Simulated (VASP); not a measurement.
Consider the following.

```yaml
crystal:
  lattice:
    - [0.00000, 3.26659, 3.26659]
    - [3.26659, 0.00000, 3.26659]
    - [3.26659, 3.26659, 0.00000]
  atoms:
    - { symbol: Sn, position: [0.00000, 0.00000, 0.00000] }
    - { symbol: Sn, position: [0.25000, 0.25000, 0.25000] }
```

Computed with r2SCAN+rVV10, VASP's PBE PAW potentials (set 64) (plane waves; VASP 6.6.1). Numerical set-up: 520 eV cut-off, 11×11×11 Γ-centred mesh, tetrahedra with Blöchl corrections, potentials Sn_d.

**Question.** Give the energies of bands 12 to 17 at the high-symmetry points, in eV from the Fermi level.

**Answer.** 
| band | Γ | X | U | L | W |
|---|---|---|---|---|---|
| 12 | -0.51 | -7.79 | -7.29 | -6.53 | -7.73 |
| 13 | 0.00 | -2.62 | -3.54 | -1.25 | -3.20 |
| 14 | 0.00 | -2.62 | -2.26 | -1.25 | -3.20 |
| 15 | 0.00 | 0.88 | 1.17 | 0.07 | 3.58 |
| 16 | 2.20 | 0.88 | 3.50 | 3.33 | 3.58 |
| 17 | 2.20 | 8.02 | 5.98 | 3.33 | 4.16 |

It has no gap at this level: it comes out as a metal or semimetal. Spin–orbit coupling was left out; it would split the threefold level at Γ that lies at the Fermi level.

The compound is Sn in the diamond structure, grey tin, stable below 13 °C. It was relaxed first.
